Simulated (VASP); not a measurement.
Output of a VASP run:

OSZICAR:
```
       N       E                     dE             d eps       ncg     rms          rms(c)
DAV:   1     0.145976548720E+03    0.14598E+03   -0.91375E+03  2496   0.140E+03
DAV:   2    -0.152742204206E+02   -0.16125E+03   -0.15441E+03  2908   0.488E+02
DAV:   3    -0.238727005396E+02   -0.85985E+01   -0.83275E+01  3652   0.919E+01
DAV:   4    -0.243840030075E+02   -0.51130E+00   -0.50603E+00  3840   0.220E+01
DAV:   5    -0.244052015351E+02   -0.21199E-01   -0.21103E-01  3884   0.347E+00    0.125E+01
DAV:   6    -0.206875741330E+02    0.37176E+01   -0.21727E+01  3860   0.390E+01    0.400E+00
DAV:   7    -0.204749849703E+02    0.21259E+00   -0.11268E+00  3700   0.107E+01    0.211E+00
DAV:   8    -0.204673959164E+02    0.75891E-02   -0.14181E-01  3576   0.413E+00    0.681E-01
DAV:   9    -0.204645023837E+02    0.28935E-02   -0.21325E-02  3464   0.141E+00    0.320E-01
DAV:  10    -0.204648201378E+02   -0.31775E-03   -0.14173E-03  4008   0.441E-01    0.102E-01
DAV:  11    -0.204647531582E+02    0.66980E-04   -0.41784E-04  3284   0.152E-01    0.217E-02
DAV:  12    -0.204647539017E+02   -0.74350E-06   -0.31506E-05  4016   0.760E-02    0.512E-03
DAV:  13    -0.204647535859E+02    0.31582E-06   -0.65777E-07  3444   0.679E-03    0.438E-03
DAV:  14    -0.204647535681E+02    0.17828E-07   -0.43430E-07  3196   0.114E-02
   1 F= -.20464754E+02 E0= -.20464514E+02  d E =-.718313E-03
```

File OUTCAR:
```
------------------------ aborting loop because EDIFF is reached ----------------------------------------
  FORCE on cell =-STRESS in cart. coord.  units (eV):
  Direction    XX          YY          ZZ          XY          YZ          ZX
  --------------------------------------------------------------------------------------
  Total       -2.3017912     -2.3017912     -2.3017912     -0.0000000      0.0000000      0.0000000
  in kB     -153.9688401   -153.9688401   -153.9688401     -0.0000000      0.0000000      0.0000000
  external PRESSURE =    -153.9688401 kB  Pullay stress =       0.0000000 kB
  volume of cell :       23.95
      direct lattice vectors                 reciprocal lattice vectors
     0.000000000  2.287904481  2.287904481    -0.218540592  0.218540592  0.218540592
     2.287904481  0.000000000  2.287904481     0.218540592 -0.218540592  0.218540592
     2.287904481  2.287904481  0.000000000     0.218540592  0.218540592 -0.218540592
  FREE ENERGIE OF THE ION-ELECTRON SYSTEM (eV)
  ---------------------------------------------------
  free  energy   TOTEN  =       -20.4647535681 eV

  energy  without entropy=      -20.4640352549  energy(sigma->0) =      -20.46451413
```
(Selected blocks of OUTCAR.)

### POSCAR
```
NbC
1
    0.0000000000     2.2879044812     2.2879044812
    2.2879044812     0.0000000000     2.2879044812
    2.2879044812     2.2879044812     0.0000000000
Nb C
1 1
Direct
  0.0000000000   0.0000000000   0.0000000000
  0.5000000000   0.5000000000   0.5000000000
```

### Question
Reconstruct the remaining input files.

### Answer
Several could match; the one computed here: the input of the run itself, PW91 GGA, plane waves, VASP's PBE PAW potentials (set 64).

**INCAR**
```
! general
SYSTEM  = NbC
PREC    = Accurate
ENCUT   = 520
LREAL   = .FALSE.
LASPH   = .TRUE.

! electronic loop
EDIFF   = 1E-7
NELM    = 100
ALGO    = Normal
LMAXMIX = 4

! smearing
ISMEAR  = 1
SIGMA   = 0.1

! functional
GGA     = 91

! ions
ISIF    = 2

! output
LWAVE   = .FALSE.
LCHARG  = .FALSE.
```

KPOINTS:
```
Automatic mesh
0
Gamma
14 14 14
0 0 0
```

POTCAR, in this order: Nb_sv C (PBE.64 set). Program: vasp_std.

The compound is NbC in the rock salt structure. This cell is one point of a volume scan, at 1.06 of the reference volume. The electron count is odd and the run is not spin-polarised, which forces a metal.
